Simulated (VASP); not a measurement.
Calculation: revTPSS meta-GGA, VASP's PBE PAW potentials (set 64) (plane waves; VASP).

VASP input:

**INCAR**
```
# general
SYSTEM   =  InSb
PREC     =  Accurate
ENCUT    =  520
LREAL    =  F
LASPH    =  T

# electronic loop
EDIFF    =  1E-6
NELM     =  100
ALGO     =  Normal
LMAXMIX  =  4
LMIXTAU  =  T

# smearing
ISMEAR   =  0
SIGMA    =  0.05

# functional
METAGGA  =  RTPSS

# ions
IBRION   =  2
NSW      =  60
ISIF     =  3
EDIFFG   =  -0.01

# output
LWAVE    =  F
LCHARG   =  F
```

### POSCAR
```
InSb
1
    0.0000000000     3.2400000000     3.2400000000
    3.2400000000     0.0000000000     3.2400000000
    3.2400000000     3.2400000000     0.0000000000
In Sb
1 1
Direct
  0.0000000000   0.0000000000   0.0000000000
  0.2500000000   0.2500000000   0.2500000000
```

**KPOINTS**
```
K-points
0
gamma
6 6 6
```

POTCAR, in this order: In_d Sb (PBE.64 set). Program: vasp_std.

What VASP printed:

OSZICAR:
```
       N       E                     dE             d eps       ncg     rms          rms(c)
DAV:   1     0.145164082192E+03    0.14516E+03   -0.81997E+03   416   0.140E+03
DAV:   2     0.311865957864E+02   -0.11398E+03   -0.11081E+03   436   0.308E+02
DAV:   3     0.234746144831E+02   -0.77120E+01   -0.75834E+01   546   0.929E+01
DAV:   4     0.232788766448E+02   -0.19574E+00   -0.19563E+00   469   0.177E+01
DAV:   5     0.232691526265E+02   -0.97240E-02   -0.97238E-02   614   0.341E+00    0.667E+00
DAV:   6     0.297074401439E+02    0.64383E+01   -0.90466E+00   421   0.599E+01    0.273E+00
DAV:   7     0.292001636599E+02   -0.50728E+00   -0.48119E-01   426   0.879E+00    0.173E+00
DAV:   8     0.292657233033E+02    0.65560E-01   -0.13794E+00   416   0.162E+01    0.102E+00
DAV:   9     0.292338602120E+02   -0.31863E-01   -0.75339E-01   416   0.111E+01    0.702E-01
DAV:  10     0.293684760682E+02    0.13462E+00   -0.40492E-02   471   0.259E+00    0.599E-01
DAV:  11     0.292590574136E+02   -0.10942E+00   -0.11239E-02   421   0.123E+00    0.486E-01
DAV:  12     0.291636280169E+02   -0.95429E-01   -0.43729E-02   416   0.255E+00    0.151E-01
DAV:  13     0.291633528122E+02   -0.27520E-03   -0.24634E-03   521   0.619E-01    0.137E-01
DAV:  14     0.291633623451E+02    0.95329E-05   -0.15274E-03   421   0.381E-01    0.797E-02
DAV:  15     0.291629177112E+02   -0.44463E-03   -0.98493E-04   506   0.437E-01    0.470E-02
DAV:  16     0.291629807314E+02    0.63020E-04   -0.18673E-04   456   0.214E-01    0.479E-02
DAV:  17     0.291629706781E+02   -0.10053E-04   -0.67820E-05   446   0.819E-02    0.409E-02
DAV:  18     0.291628440167E+02   -0.12666E-03   -0.17772E-04   426   0.934E-02    0.210E-02
DAV:  19     0.291628243030E+02   -0.19714E-04   -0.16908E-05   421   0.368E-02    0.927E-03
DAV:  20     0.291628224062E+02   -0.18969E-05   -0.62967E-06   446   0.346E-02    0.507E-03
DAV:  21     0.291628200073E+02   -0.23988E-05   -0.18961E-06   435   0.188E-02    0.193E-03
DAV:  22     0.291628196235E+02   -0.38384E-06   -0.21443E-07   213   0.728E-03
   1 F= 0.29162820E+02 E0= 0.29163023E+02  d E =0.291628E+02
       N       E                     dE             d eps       ncg     rms          rms(c)
DAV:   1     0.288995893178E+02   -0.26323E+00   -0.76485E+00   516   0.587E+01    0.305E+00
DAV:   2     0.291182262493E+02    0.21864E+00   -0.46890E-01   511   0.154E+01    0.123E+00
DAV:   3     0.291581984211E+02    0.39972E-01   -0.13398E-01   506   0.747E+00    0.252E-01
DAV:   4     0.291677303905E+02    0.95320E-02   -0.36910E-02   416   0.157E+00    0.128E-01
DAV:   5     0.291545385013E+02   -0.13192E-01   -0.67023E-03   416   0.908E-01    0.871E-02
DAV:   6     0.291559378977E+02    0.13994E-02   -0.67046E-04   506   0.341E-01    0.696E-02
DAV:   7     0.291545183155E+02   -0.14196E-02   -0.96954E-04   416   0.427E-01    0.208E-02
DAV:   8     0.291544835056E+02   -0.34810E-04   -0.75127E-05   446   0.126E-01    0.145E-02
DAV:   9     0.291545262153E+02    0.42710E-04   -0.61474E-05   416   0.105E-01    0.100E-02
DAV:  10     0.291544594990E+02   -0.66716E-04   -0.55137E-05   416   0.875E-02    0.359E-03
DAV:  11     0.291544514014E+02   -0.80975E-05   -0.32077E-06   466   0.240E-02    0.219E-03
DAV:  12     0.291544512536E+02   -0.14784E-06   -0.16793E-06   456   0.200E-02
   2 F= 0.29154451E+02 E0= 0.29154630E+02  d E =-.836837E-02
       N       E                     dE             d eps       ncg     rms          rms(c)
DAV:   1     0.291337852306E+02   -0.20666E-01   -0.54252E-01   521   0.146E+01    0.865E-01
DAV:   2     0.291508729215E+02    0.17088E-01   -0.39154E-02   511   0.464E+00    0.326E-01
DAV:   3     0.291534626497E+02    0.25897E-02   -0.84616E-03   501   0.189E+00    0.752E-02
DAV:   4     0.291541396370E+02    0.67699E-03   -0.24532E-03   416   0.432E-01    0.409E-02
DAV:   5     0.291531977053E+02   -0.94193E-03   -0.51596E-04   416   0.269E-01    0.304E-02
DAV:   6     0.291532587506E+02    0.61045E-04   -0.45831E-05   434   0.888E-02    0.192E-02
DAV:   7     0.291531772863E+02   -0.81464E-04   -0.51646E-05   426   0.991E-02    0.465E-03
DAV:   8     0.291531711890E+02   -0.60972E-05   -0.39784E-06   471   0.269E-02    0.351E-03
DAV:   9     0.291531807066E+02    0.95175E-05   -0.47517E-06   416   0.278E-02    0.199E-03
DAV:  10     0.291531737581E+02   -0.69485E-05   -0.52097E-06   416   0.284E-02    0.907E-04
DAV:  11     0.291531726996E+02   -0.10585E-05   -0.19238E-07   248   0.559E-03    0.412E-04
DAV:  12     0.291531728162E+02    0.11662E-06   -0.81210E-08   208   0.443E-03
   3 F= 0.29153173E+02 E0= 0.29153351E+02  d E =-.964681E-02
```

OUTCAR:
```
------------------------ aborting loop because EDIFF is reached ----------------------------------------
  FORCE on cell =-STRESS in cart. coord.  units (eV):
  Direction    XX          YY          ZZ          XY          YZ          ZX
  --------------------------------------------------------------------------------------
  Total        0.0003170      0.0003170      0.0003170     -0.0000000      0.0000000     -0.0000000
  in kB        0.0072308      0.0072308      0.0072308     -0.0000000      0.0000000     -0.0000000
  external PRESSURE =       0.0072308 kB  Pullay stress =       0.0000000 kB
  volume of cell :       70.24
      direct lattice vectors                 reciprocal lattice vectors
    -0.000000000  3.274751262  3.274751262    -0.152683352  0.152683352  0.152683352
     3.274751262 -0.000000000  3.274751262     0.152683352 -0.152683352  0.152683352
     3.274751262  3.274751262 -0.000000000     0.152683352  0.152683352 -0.152683352
  FREE ENERGIE OF THE ION-ELECTRON SYSTEM (eV)
  ---------------------------------------------------
  free  energy   TOTEN  =        29.1531728162 eV

  energy  without entropy=       29.1535299049  energy(sigma->0) =       29.15335136

 reached required accuracy - stopping structural energy minimisation
```
(Selected blocks of OUTCAR.)

**CONTCAR**
```
InSb
   1.00000000000000
    -0.0000000000000000    3.2747512619289290    3.2747512619289290
     3.2747512619289290   -0.0000000000000000    3.2747512619289290
     3.2747512619289290    3.2747512619289290   -0.0000000000000000
  In              Sb
     1     1
Direct
     0.0000000000000000    0.0000000000000000    0.0000000000000000
     0.2500000000000000    0.2500000000000000    0.2500000000000000
```

**OUTCAR**
```
 val. band max:        4.7088878786   @ k =   0.0000   0.0000   0.0000

 cond. band min:       5.2617657090   @ k =   0.5000   0.0000   0.0000


 Fermi energy:         4.7241162290

 k-point     1 :       0.0000    0.0000    0.0000
  band No.  band energies     occupation
      1      -9.8643      2.00000
      2      -9.8642      2.00000
      3      -9.8642      2.00000
      4      -9.7808      2.00000
      5      -9.7808      2.00000
      6      -5.9063      2.00000
      7       4.5088      2.00000
      8       4.7089      1.33334
      9       4.7089      1.33333
     10       4.7089      1.33333
     11       7.7285      0.00000
     12       7.7285      0.00000
     13       7.7285      0.00000

 k-point     2 :       0.1667    0.0000    0.0000
  band No.  band energies     occupation
      1      -9.8749      2.00000
      2      -9.8592      2.00000
      3      -9.8591      2.00000
      4      -9.7813      2.00000
      5      -9.7813      2.00000
      6      -5.6637      2.00000
      7       2.2801      2.00000
      8       4.3864      2.00000
      9       4.3864      2.00000
     10       5.6961      0.00000
     11       8.1707      0.00000
     12       8.1707      0.00000
     13       8.4374      0.00000

 k-point     3 :       0.3333    0.0000    0.0000
  band No.  band energies     occupation
      1      -9.8962      2.00000
      2      -9.8501      2.00000
      3      -9.8501      2.00000
      4      -9.7806      2.00000
      5      -9.7806      2.00000
      6      -5.0380      2.00000
      7       0.1668      2.00000
      8       3.9198      2.00000
      9       3.9198      2.00000
     10       5.4220      0.00000
     11       8.5642      0.00000
     12       8.5642      0.00000
     13      10.4816      0.00000

 k-point     4 :       0.5000    0.0000    0.0000
  band No.  band energies     occupation
      1      -9.9065      2.00000
      2      -9.8464      2.00000
      3      -9.8464      2.00000
...
```

Energy and stress use the plane-wave basis of the starting cell. Unless said otherwise, spin-orbit coupling is left out, though it shifts the bands of the heavy elements here.

The compound is InSb in the zinc blende structure. This run relaxes it. Symmetry was kept, so distortions that lower it aren't found. The printed valence and conduction band edges don't give a band gap: at Γ three degenerate bands are partly filled, so filled and empty states touch there and InSb comes out gapless in this run, though the real crystal is a narrow-gap semiconductor.
